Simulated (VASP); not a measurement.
These are PBE GGA, VASP's PBE PAW potentials (set 64) (plane waves; VASP) values and carry that method's errors.

VASP input:

File POSCAR:
```
Co
1.0
  1.2451398260  -2.1566456721   0.0000000000
  1.2451398260   2.1566456721   0.0000000000
  0.0000000000   0.0000000000   8.0463984530
Co
4
Cartesian
  1.2451398260   0.7188833285   1.0057998066
  1.2451398260   0.7188833285   5.0289990331
  1.2451398260  -0.7188833285   3.0173994199
  1.2451398260  -0.7188833285   7.0405986464
```

KPOINTS:
```
Automatic mesh
0
Gamma
18 18 5
0 0 0
```

INCAR:
```
LASPH = .TRUE.
LWAVE = .FALSE.
MAGMOM = 1.6 -1.6 1.6 -1.6
ISIF = 2
SYSTEM = Co
NELM = 100   # most electronic steps
EDIFF = 1E-6   # SCF stop (eV)
SIGMA = 0.05
LREAL = .FALSE.   # projection in real space or not
PREC = Accurate
LCHARG = .FALSE.
ENCUT = 400   # plane-wave cut-off (eV)
ALGO = Normal   # blocked Davidson
LORBIT = 11   # lm-projected
GGA = PE   # PBE
ISMEAR = 0   # Gaussian
LMAXMIX = 4   # l cut-off of mixed one-centre charges
ISPIN = 2
```

POTCAR, in this order: Co (PBE.64 set). Program: vasp_std.

The run wrote:

File OSZICAR:
```
       N       E                     dE             d eps       ncg     rms          rms(c)
DAV:   1     0.208592464691E+03    0.20859E+03   -0.13905E+04 14520   0.185E+03
DAV:   2    -0.171496840548E+02   -0.22574E+03   -0.21919E+03 14742   0.367E+02
DAV:   3    -0.314364740957E+02   -0.14287E+02   -0.13498E+02 18430   0.117E+02
DAV:   4    -0.323416100194E+02   -0.90514E+00   -0.85100E+00 18592   0.252E+01
DAV:   5    -0.323682359124E+02   -0.26626E-01   -0.26577E-01 19808   0.376E+00    0.207E+01
DAV:   6    -0.285052457156E+02    0.38630E+01   -0.57820E+01 17016   0.105E+02    0.103E+01
DAV:   7    -0.277090075958E+02    0.79624E+00   -0.70722E+00 16228   0.365E+01    0.497E+00
DAV:   8    -0.276896012350E+02    0.19406E-01   -0.14234E-01 18738   0.451E+00    0.232E+00
DAV:   9    -0.276571691731E+02    0.32432E-01   -0.53738E-02 20706   0.310E+00    0.715E-01
DAV:  10    -0.276565200686E+02    0.64910E-03   -0.74518E-03 16638   0.915E-01    0.133E-01
DAV:  11    -0.276571013854E+02   -0.58132E-03   -0.31108E-03 17988   0.775E-01    0.985E-02
DAV:  12    -0.276571108087E+02   -0.94233E-05   -0.15226E-04 16246   0.149E-01    0.363E-02
DAV:  13    -0.276571106185E+02    0.19020E-06   -0.32086E-05 21880   0.560E-02    0.202E-02
DAV:  14    -0.276571090483E+02    0.15701E-05   -0.35353E-06 11376   0.346E-02    0.685E-03
DAV:  15    -0.276571102438E+02   -0.11954E-05   -0.12392E-06  8094   0.177E-02    0.883E-04
DAV:  16    -0.276571100564E+02    0.18739E-06   -0.12839E-07  7860   0.319E-03
   1 F= -.27657110E+02 E0= -.27654092E+02  d E =-.603567E-02  mag=    -0.0000
```

**OUTCAR**
```
------------------------ aborting loop because EDIFF is reached ----------------------------------------
  FORCE on cell =-STRESS in cart. coord.  units (eV):
  Direction    XX          YY          ZZ          XY          YZ          ZX
  --------------------------------------------------------------------------------------
  Total       -0.3944947     -0.3944948     -0.3705304      0.0000000     -0.0000000      0.0000000
  in kB      -14.6259232    -14.6259264    -13.7374457      0.0000000     -0.0000000      0.0000000
  external PRESSURE =     -14.3297651 kB  Pullay stress =       0.0000000 kB
  volume of cell :       43.21
      direct lattice vectors                 reciprocal lattice vectors
     1.245139826 -2.156645672  0.000000000     0.401561326 -0.231841515  0.000000000
     1.245139826  2.156645672  0.000000000     0.401561326  0.231841515  0.000000000
     0.000000000  0.000000000  8.046398453     0.000000000  0.000000000  0.124279205
 POSITION                                       TOTAL-FORCE (eV/Angst)
 -----------------------------------------------------------------------------------
      1.24514      0.71888      1.00580        -0.000000      0.000000      0.695757
      1.24514      0.71888      5.02900         0.000000     -0.000000      0.695757
      1.24514     -0.71888      3.01740        -0.000000      0.000000     -0.695757
      1.24514     -0.71888      7.04060        -0.000000      0.000000     -0.695757
 -----------------------------------------------------------------------------------
    total drift:                               -0.000000     -0.000000      0.000000
  FREE ENERGIE OF THE ION-ELECTRON SYSTEM (eV)
  ---------------------------------------------------
  free  energy   TOTEN  =       -27.6571100564 eV

  energy  without entropy=      -27.6510743867  energy(sigma->0) =      -27.65409222

 total charge

# of ion       s       p       d       tot
------------------------------------------
    1        0.492   0.527   7.258   8.277
    2        0.492   0.527   7.258   8.277
    3        0.492   0.527   7.258   8.277
    4        0.492   0.527   7.258   8.277
--------------------------------------------------
tot          1.968   2.108  29.031  33.106

 magnetization (x)

# of ion       s       p       d       tot
------------------------------------------
    1       -0.001  -0.014   1.485   1.469
    2        0.001   0.014  -1.485  -1.469
    3       -0.001  -0.014   1.485   1.469
    4        0.001   0.014  -1.485  -1.469
--------------------------------------------------
tot          0.000   0.000   0.000   0.000
```
(Selected blocks of OUTCAR.)

The compound is Co in the hcp structure. The run sets an antiferromagnetic order, with layers up, up, down, down along c, whereas cobalt's ground state is ferromagnetic. The structure was relaxed beforehand, but not in this order, so forces and stress remain.
